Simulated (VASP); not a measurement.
# TiSb (F-43m) in VASP: a series of runs

Aim: see how the results for TiSb move with the level of theory and the settings. Levels: PBE, PBE+D4, PBE+D3(BJ). Tasks: single point.

All numbers are computed with VASP 6.6.1; they aren't measurements. Logs are shortened: lines on timing, memory, paths and dates and some standing lists are left out, and cuts for length are marked.

## (1) The cell of the first run

It takes space group F-43m (No. 216, cubic). The conventional cell has a = 6.260 Å, b = 6.260 Å, c = 6.260 Å, α = 90.00°, β = 90.00°, γ = 90.00°. Ti (site symmetry -43m) has 4 Sb at 2.71 Å within 3.6 Å. Sb (site symmetry -43m) has 4 Ti at 2.71 Å within 3.6 Å.

## (2) Single point, PBE

File INCAR:

```
  PREC = Accurate
  ENCUT = 500
  EDIFF = 1E-6
  ISMEAR = 1
  SIGMA = 0.001
  LREAL = F
  LASPH = T
  NELM = 120
  ALGO = Normal
  ISIF = 2
  LWAVE = F
  LCHARG = T
  GGA = PE
  LELF = T
  LVHAR = T
  NBANDS = 16
  GGA_COMPAT = F
```

File KPOINTS:

```
regular mesh
0
Gamma
  10 10 10
```

File POSCAR:

```
TiSb
1.0
    0.0000000000      3.1300470593      3.1300470593
    3.1300470593      0.0000000000      3.1300470593
    3.1300470593      3.1300470593      0.0000000000
Ti Sb
1 1
Direct
    0.0000000000      0.0000000000      0.0000000000
    0.2500000000      0.2500000000      0.2500000000
```

Potentials or basis: VASP PAW PBE potentials, release 64 (Ti_sv, Sb).

Run with:

```bash
$ cat potpaw_PBE.64/Ti_sv/POTCAR potpaw_PBE.64/Sb/POTCAR > POTCAR
$ mpirun -np 1 vasp_std > vasp.out
```

OUTCAR:

```text
PREC = Accurate
   ENCUT = 500
   EDIFF = 1E-6
   ISMEAR = 1
   LREAL = F
   LASPH = T
   NELM = 120
   ISIF = 2
   GGA = PE

 ion  position               nearest neighbor table
   1  0.000  0.000  0.000-   2 2.71   2 2.71   2 2.71   2 2.71
   2  0.250  0.250  0.250-   1 2.71   1 2.71   1 2.71   1 2.71

  LATTYP: Found a face centered cubic cell.
 ALAT       =     6.2600941186

  Lattice vectors:

 A1 = (   0.0000000000,   3.1300470593,   3.1300470593)
 A2 = (   3.1300470593,   0.0000000000,   3.1300470593)
 A3 = (   3.1300470593,   3.1300470593,   0.0000000000)

Analysis of symmetry for initial positions (statically):
=====================================================================
 Subroutine PRICEL returns:
 Original cell was already a primitive cell.

 Routine SETGRP: Setting up the symmetry group for a
 face centered cubic supercell.

 Subroutine GETGRP returns: Found 24 space group operations
 (whereof 24 operations were pure point group operations)
 out of a pool of 48 trial point group operations.

The static configuration has the point symmetry T_d .

Analysis of symmetry for dynamics (positions and initial velocities):
=====================================================================
 Subroutine PRICEL returns:
 Original cell was already a primitive cell.

 Routine SETGRP: Setting up the symmetry group for a
 face centered cubic supercell.

 Subroutine GETGRP returns: Found 24 space group operations
 (whereof 24 operations were pure point group operations)
 out of a pool of 48 trial point group operations.

The dynamic configuration has the point symmetry T_d .

 Subroutine INISYM returns: Found 24 space group operations
 (whereof 24 operations are pure point group operations),
 and found     1 'primitive' translations

----------------------------------------------------------------------------------------

                                     Primitive cell

  volume of cell :      61.3314

  direct lattice vectors                    reciprocal lattice vectors
     0.000000000  3.130047059  3.130047059    -0.159742007  0.159742007  0.159742007
     3.130047059  0.000000000  3.130047059     0.159742007 -0.159742007  0.159742007
     3.130047059  3.130047059  0.000000000     0.159742007  0.159742007 -0.159742007

  length of vectors
     4.426555002  4.426555002  4.426555002     0.276681273  0.276681273  0.276681273

  position of ions in fractional coordinates (direct lattice)
     0.000000000  0.000000000  0.000000000
     0.250000000  0.250000000  0.250000000

  ion indices of the primitive-cell ions
   primitive index   ion index
                 1           1
                 2           2

----------------------------------------------------------------------------------------

 KPOINTS: regular mesh

Automatic generation of k-mesh.
 Grid dimensions read from file:
 generate k-points for:   10   10   10

 Generating k-lattice:

  Cartesian coordinates                     Fractional coordinates (reciprocal lattice)
    -0.015974201  0.015974201  0.015974201     0.100000000  0.000000000  0.000000000
     0.015974201 -0.015974201  0.015974201     0.000000000  0.100000000  0.000000000
     0.015974201  0.015974201 -0.015974201     0.000000000  0.000000000  0.100000000

  Length of vectors
     0.027668127  0.027668127  0.027668127

  Shift w.r.t. Gamma in fractional coordinates (k-lattice)
     0.000000000  0.000000000  0.000000000

 Subroutine IBZKPT returns following result:
 ===========================================

 Found     47 irreducible k-points:

 Following reciprocal coordinates:
            Coordinates               Weight
  0.000000  0.000000  0.000000      1.000000
  0.100000  0.000000  0.000000      8.000000
  0.200000  0.000000  0.000000      8.000000
  0.300000  0.000000  0.000000      8.000000
  0.400000  0.000000  0.000000      8.000000
  0.500000  0.000000  0.000000      4.000000
[... 16 lines left out ...]
  0.300000  0.300000  0.000000      6.000000
  0.400000  0.300000  0.000000     24.000000
 [... further k-points ...]
   k-points           NKPTS =     47   k-points in BZ     NKDIM =     47   number of bands    NBANDS=     16
   number of dos      NEDOS =    301   number of ions     NIONS =      2
   total plane-waves  NPLWV =  32768
   dimension x,y,z NGX =    32 NGY =   32 NGZ =   32
   dimension x,y,z NGXF=    64 NGYF=   64 NGZF=   64
   ions per type =               1   1
   NGX,Y,Z   is equivalent  to a cutoff of  12.02, 12.02, 12.02 a.u.
   NGXF,Y,Z  is equivalent  to a cutoff of  24.04, 24.04, 24.04 a.u.
 SYSTEM =  unknown system
   PREC   = accura    normal or accurate (medium, high low for compatibility)
   ISTART =      0    job   : 0-new  1-cont  2-samecut
   ICHARG =      2    charge: 1-file 2-atom 10-const
   ISPIN  =      1    spin polarized calculation?
   LNONCOLLINEAR =      F non collinear calculations
   LSORBIT =      F    spin-orbit coupling
   LASPH  =      T    aspherical Exc in radial PAW
   ENCUT  =  500.0 eV  36.75 Ry    6.06 a.u.   8.07  8.07  8.07*2*pi/ulx,y,z
   NELM   =    120;   NELMIN=  2; NELMDL= -5     # of ELM steps
   EDIFF  = 0.1E-05   stopping-criterion for ELM
   LREAL  =      F    real-space projection
   EDIFFG = 0.1E-04   stopping-criterion for IOM
   NSW    =      0    number of steps for IOM
   IBRION =     -1    ionic relax: 0-MD 1-quasi-New 2-CG
   NFREE  =      0    steps in history (QN), initial steepest desc. (CG)
   ISIF   =      2    stress and relaxation
   ISYM   =      2    0-nonsym 1-usesym 2-fastsym
   POTIM  = 0.5000    time-step for ionic-motion
   TEBEG  =    0.0;   TEEND  =   0.0 temperature during run
   PSTRESS=    0.0 pullay stress
   NELECT =      17.0000    total number of electrons
   NUPDOWN=      -1.0000    fix difference up-down
   EMIN   =  10.00;   EMAX   =-10.00  energy-range for DOS
   EFERMI =   0.00;   METHOD = LEGACY
   ISMEAR =     1;   SIGMA  =   0.00  broadening in eV -4-tet -1-fermi 0-gaus
   EFERMI_NEDOS =   21; number of points for ismear=-14 and -15
   IALGO  =     38    algorithm
   IMIX   =      4    mixing-type and parameters
     AMIX     =   0.40;   BMIX     =  1.00
     AMIX_MAG =   1.60;   BMIX_MAG =  1.00
  volume/ion in A,a.u.               =      30.67       206.94
  Fermi-wavevector in a.u.,A,eV,Ry     =   1.067408  2.017108 15.501919  1.139359
  Thomas-Fermi vector in A             =   2.203023
   LORBIT       =      0    0 simple, 1 ext, 2 COOP (PROOUT), +10 PAW based schemes
   GGA     = PE    functional components
   LHFCALC =     F    Hartree Fock is set to
   AEXX    =    0.0000 exact exchange contribution
   IVDW    =     0    specifies the selected vdW correction
   LEPSILON=     F    determine dielectric tensor
   LRPA    =     F    only Hartree local field effects (RPA)
 non-spin polarized calculation
 Methfessel and Paxton  Order N= 1 SIGMA  =   0.00
  energy-cutoff  :      500.00
  volume of cell :       61.33
 maximum number of plane-waves:      1588
   NGX = 17   NGY = 17   NGZ = 17

 number of electron      17.0000007 magnetization

 Free energy of the ion-electron system (eV)
  ---------------------------------------------------
  ext. energy  EPLUGINS =         0.00000000
  ---------------------------------------------------
  free energy    TOTEN  =       -11.46331080 eV

  energy without entropy =      -11.46330537  energy(sigma->0) =      -11.46330899

 E-fermi :   4.9444     XC(G=0):  -8.9733

 val. band max:        4.9441840290   @ k =   0.4000   0.2000   0.0000
 cond. band min:       4.9469302050   @ k =  -0.3000   0.3000   0.0000
 fundamental gap:      0.0027461760
 Fermi energy:         4.9444399820

 k-point     1 :       0.0000    0.0000    0.0000
  band No.  band energies     occupation
      1     -52.7429      2.00000
      2     -29.0007      2.00000
      3     -29.0007      2.00000
      4     -29.0007      2.00000
      5      -4.9606      2.00000
      6       2.9994      2.00000
[... 8 lines left out ...]
     15      10.9058      0.00000
     16      10.9058      0.00000

 k-point     2 :       0.1000    0.0000    0.0000
  band No.  band energies     occupation
      1     -52.7429      2.00000
      2     -29.0018      2.00000
      3     -29.0009      2.00000
      4     -29.0009      2.00000
      5      -4.8876      2.00000
      6       2.8186      2.00000
[... 8 lines left out ...]
     15      11.1102      0.00000
     16      11.1328      0.00000

 k-point     3 :       0.2000    0.0000    0.0000
  band No.  band energies     occupation
      1     -52.7428      2.00000
      2     -29.0047      2.00000
      3     -29.0014      2.00000
      4     -29.0014      2.00000
      5      -4.6848      2.00000
      6       2.3742      2.00000
[... 8 lines left out ...]
     15      11.4877      0.00000
     16      11.5322      0.00000

 k-point     4 :       0.3000    0.0000    0.0000
  band No.  band energies     occupation
      1     -52.7426      2.00000
      2     -29.0083      2.00000
      3     -29.0019      2.00000
      4     -29.0019      2.00000
      5      -4.4046      2.00000
      6       1.8481      2.00000
[... 8 lines left out ...]
     15      11.7141      0.00000
     16      11.7141      0.00000

 k-point     5 :       0.4000    0.0000    0.0000
  band No.  band energies     occupation
      1     -52.7424      2.00000
      2     -29.0112      2.00000
      3     -29.0024      2.00000
      4     -29.0024      2.00000
      5      -4.1460      2.00000
      6       1.4159      2.00000
[... 8 lines left out ...]
     15      11.6995      0.00000
     16      11.6995      0.00000

 k-point     6 :       0.5000    0.0000    0.0000
  band No.  band energies     occupation
      1     -52.7423      2.00000
      2     -29.0123      2.00000
      3     -29.0026      2.00000
      4     -29.0026      2.00000
      5      -4.0371      2.00000
      6       1.2446      2.00000
[... 8 lines left out ...]
     15      11.6752      0.00000
     16      11.6752      0.00000

 k-point     7 :       0.1000    0.1000    0.0000
  band No.  band energies     occupation
      1     -52.7429      2.00000
      2     -29.0018      2.00000
      3     -29.0011      2.00000
      4     -29.0011      2.00000
      5      -4.8633      2.00000
      6       2.7863      2.00000
[... 8 lines left out ...]
     15      10.5745      0.00000
     16      11.4931      0.00000

 k-point     8 :       0.2000    0.1000    0.0000
  band No.  band energies     occupation
      1     -52.7428      2.00000
      2     -29.0040      2.00000
      3     -29.0016      2.00000
      4     -29.0015      2.00000
      5      -4.7033      2.00000
      6       2.4622      2.00000
[... 8 lines left out ...]
     15      10.7093      0.00000
     16      11.7201      0.00000

 k-point     9 :       0.3000    0.1000    0.0000
  band No.  band energies     occupation
      1     -52.7426      2.00000
      2     -29.0073      2.00000
      3     -29.0022      2.00000
      4     -29.0021      2.00000
      5      -4.4472      2.00000
      6       2.0065      2.00000
[... 8 lines left out ...]
     15      11.2530      0.00000
     16      11.6739      0.00000
[... 172 lines left out ...]
 k-point    19 :       0.5000    0.2000    0.0000
  band No.  band energies     occupation
      1     -52.7423      2.00000
      2     -29.0113      2.00000
      3     -29.0045      2.00000
      4     -29.0034      2.00000
      5      -3.9401      2.00000
      6       1.5444      2.00000
[... 8 lines left out ...]
     15      11.6592      0.00000
     16      12.7081      0.00000

 k-point    20 :      -0.4000    0.2000    0.0000
  band No.  band energies     occupation
      1     -52.7423      2.00000
      2     -29.0114      2.00000
      3     -29.0049      2.00000
      4     -29.0031      2.00000
      5      -3.9148      2.00000
      6       1.5713      2.00000
[... 8 lines left out ...]
     15      11.6199      0.00000
     16      12.4612      0.00000

 k-point    21 :      -0.3000    0.2000    0.0000
  band No.  band energies     occupation
      1     -52.7424      2.00000
      2     -29.0101      2.00000
      3     -29.0047      2.00000
      4     -29.0026      2.00000
      5      -4.0655      2.00000
      6       1.7426      2.00000
[... 8 lines left out ...]
     15      11.4327      0.00000
     16      12.2451      0.00000

 k-point    22 :      -0.2000    0.2000    0.0000
  band No.  band energies     occupation
      1     -52.7425      2.00000
      2     -29.0081      2.00000
      3     -29.0038      2.00000
      4     -29.0019      2.00000
      5      -4.3094      2.00000
      6       1.9536      2.00000
[... 8 lines left out ...]
     15      11.1323      0.00000
     16      11.9297      0.00000

 k-point    23 :       0.3000    0.3000    0.0000
  band No.  band energies     occupation
      1     -52.7425      2.00000
      2     -29.0084      2.00000
      3     -29.0035      2.00000
      4     -29.0035      2.00000
      5      -4.2152      2.00000
      6       1.7895      2.00000
[... 8 lines left out ...]
     15      10.4339      0.00000
     16      13.7970      0.00000

 k-point    24 :       0.4000    0.3000    0.0000
  band No.  band energies     occupation
      1     -52.7423      2.00000
      2     -29.0102      2.00000
      3     -29.0043      2.00000
      4     -29.0040      2.00000
      5      -4.0096      2.00000
      6       1.5944      2.00000
[... 8 lines left out ...]
     15      10.5009      0.00000
     16      13.6152      0.00000

 [... further k-points ...]
[... 5 lines left out ...]
  --------------------------------------------------------------------------------------
  -------------------------------------------------------------------------------------
  Total        0.0171962      0.0171962      0.0171962      0.0000000      0.0000000      0.0000000
  in kB        0.4492226      0.4492226      0.4492226      0.0000000      0.0000000      0.0000000
  external PRESSURE =       0.4492226 kB  Pullay stress =       0.0000000 kB

 VOLUME and BASIS-vectors are now :
 -----------------------------------------------------------------------------
  energy-cutoff  :      500.00
  volume of cell :       61.33
      direct lattice vectors                 reciprocal lattice vectors
     0.000000000  3.130047059  3.130047059    -0.159742007  0.159742007  0.159742007
     3.130047059  0.000000000  3.130047059     0.159742007 -0.159742007  0.159742007
     3.130047059  3.130047059  0.000000000     0.159742007  0.159742007 -0.159742007

 POSITION                                       TOTAL-FORCE (eV/Angst)
 -----------------------------------------------------------------------------------
      0.00000      0.00000      0.00000        -0.000000     -0.000000     -0.000000
      1.56502      1.56502      1.56502         0.000000      0.000000      0.000000
 -----------------------------------------------------------------------------------
    total drift:                                0.000000      0.000000      0.000000

  FREE ENERGIE OF THE ION-ELECTRON SYSTEM (eV)
  ---------------------------------------------------
  free  energy   TOTEN  =       -11.4633108010 eV

  energy  without entropy=      -11.4633053691  energy(sigma->0) =      -11.46330899
```

Run time: 60 s. Hardware: 1 thread of AMD EPYC 7R13, shared host; peak memory 0.17 GiB.

Results:

```
Free energy : -11.4633 eV
Pressure    : 0.0 GPa
```

Levels at points of the mesh, in eV from the Fermi level:
| k point | band 4 | band 5 | band 6 | band 7 | band 8 | band 9 | band 10 | band 11 | band 12 | band 13 |
| --- | --- | --- | --- | --- | --- | --- | --- | --- | --- | --- |
| (0.00, 0.00, 0.00) | -33.95 | -9.91 | -1.95 | -1.95 | -1.95 | 0.31 | 0.31 | 3.19 | 4.03 | 4.03 |
| (0.50, 0.00, 0.00) | -33.95 | -8.98 | -3.70 | -1.75 | -1.75 | 0.42 | 0.42 | 0.44 | 2.38 | 2.38 |
| (0.50, 0.50, 0.00) | -33.95 | -8.66 | -3.68 | -1.51 | -1.51 | -0.41 | 0.52 | 0.57 | 0.89 | 0.89 |

Caveat: spin-orbit coupling is left out, which moves the levels of the heavy elements.

## (3) Single point, PBE+D4

File INCAR:

```
SYSTEM = TiSb
PREC     = Accurate       ! precision mode
ENCUT    = 500            ! plane-wave cutoff, eV
EDIFF    = 1E-6           ! SCF threshold, eV
ISMEAR   = 0              ! smearing method
SIGMA    = 0.05           ! smearing width, eV
LREAL    = .False.        ! projectors in reciprocal space
LASPH    = .True.         ! aspherical terms in the spheres
NELM     = 120            ! most SCF steps
ALGO     = Normal         ! electronic algorithm
ISIF     = 2              ! what is computed and relaxed
LWAVE    = .False.        ! write WAVECAR
LCHARG   = .True.         ! write CHGCAR
GGA      = PE             ! functional
IVDW     = 13             ! dispersion correction
LELF     = .True.         ! ELF
LVHAR    = .True.       
NBANDS   = 16             ! bands
GGA_COMPAT= .False.
```

File KPOINTS:

```
regular mesh
0
Gamma
  10 10 10
  0 0 0
```

POSCAR is that of step 2.

Potentials or basis: VASP PAW PBE potentials, release 64 (Ti_sv, Sb).

Run with:

```bash
$ cat potpaw_PBE.64/Ti_sv/POTCAR potpaw_PBE.64/Sb/POTCAR > POTCAR
$ mpirun -np 1 vasp_std > vasp.out
```

Wall time 58 s (1 thread of AMD EPYC 7R13, shared host); peak memory 0.17 GiB.

The run converged. Its results:

| Quantity | Value |
| --- | --- |
| Free energy | -12.2267 eV |
| Pressure | -2.1 GPa |
| Dispersion energy per atom | -0.381 eV |

Levels at points of the mesh, in eV from the Fermi level:
| k point | band 6 | band 7 | band 8 | band 9 | band 10 | band 11 |
| --- | --- | --- | --- | --- | --- | --- |
| (0.00, 0.00, 0.00) | -1.95 | -1.95 | -1.95 | 0.30 | 0.30 | 3.18 |
| (0.50, 0.00, 0.00) | -3.71 | -1.76 | -1.76 | 0.41 | 0.41 | 0.44 |
| (0.50, 0.50, 0.00) | -3.69 | -1.52 | -1.52 | -0.42 | 0.52 | 0.56 |

Caveat: spin-orbit coupling is left out, which moves the levels of the heavy elements; pairwise dispersion overbinds metals, which lowers pressure and volume.

## (4) Single point, PBE+D3(BJ)

File INCAR:

```
SYSTEM = TiSb
PREC = Accurate
ENCUT = 500
EDIFF = 1E-6
ISMEAR = 0
SIGMA = 0.05
LREAL = .False.
LASPH = .True.
NELM = 120
ALGO = Normal
ISIF = 2
LWAVE = .False.
LCHARG = .False.
GGA = PE
IVDW = 12
NBANDS = 16
GGA_COMPAT = .False.
```

File KPOINTS:

```
Automatic mesh
0
Gamma
  10 10 10
  0 0 0
```

POSCAR is that of step 3.

Run with:

```bash
$ cat potpaw_PBE.64/Ti_sv/POTCAR potpaw_PBE.64/Sb/POTCAR > POTCAR
$ mpirun -np 1 vasp_std > vasp.out
```

Wall time 59 s (1 thread of AMD EPYC 7R13, shared host); peak memory 0.18 GiB.

It converged, with:

```
Free energy                : -12.2587 eV
Pressure                   : -2.3 GPa
Dispersion energy per atom : -0.397 eV
```

Levels at points of the mesh, in eV from the Fermi level:
```tsv
k point	band 6	band 7	band 8	band 9	band 10	band 11
(0.00, 0.00, 0.00)	-1.95	-1.95	-1.95	0.30	0.30	3.18
(0.50, 0.00, 0.00)	-3.71	-1.76	-1.76	0.41	0.41	0.44
(0.50, 0.50, 0.00)	-3.69	-1.52	-1.52	-0.42	0.52	0.56
```

Caveat: spin-orbit coupling is left out, which moves the levels of the heavy elements; pairwise dispersion overbinds metals, which lowers pressure and volume.

## (5) The runs side by side

| level | smearing | gap on the mesh (eV) | pressure (GPa) |
| --- | --- | --- | --- |
| PBE | methfessel-paxton 0.001 eV | none | 0.0 |
| PBE+D4 | gaussian 0.05 eV | none | -2.1 |
| PBE+D3(BJ) | gaussian 0.05 eV | none | -2.3 |

Alike in all rows: task single point; potentials or basis VASP PAW PBE potentials, release 64 (Ti_sv, Sb); no spin polarisation; cell as given; k mesh 10 × 10 × 10; cutoff (eV) 500.

Every run on the cell as given and a fine mesh finds a metal. The pressure there spans -2.3 GPa (PBE+D3(BJ)) to 0.0 GPa (PBE); a positive pressure means that this level wants a larger cell, a negative one a smaller.

Caveats: spin-orbit coupling is left out, which moves the levels of the heavy elements; pairwise dispersion overbinds metals, which lowers pressure and volume (some runs).

Total energies depend on the potentials used, so only differences within one code and one set of settings carry meaning.
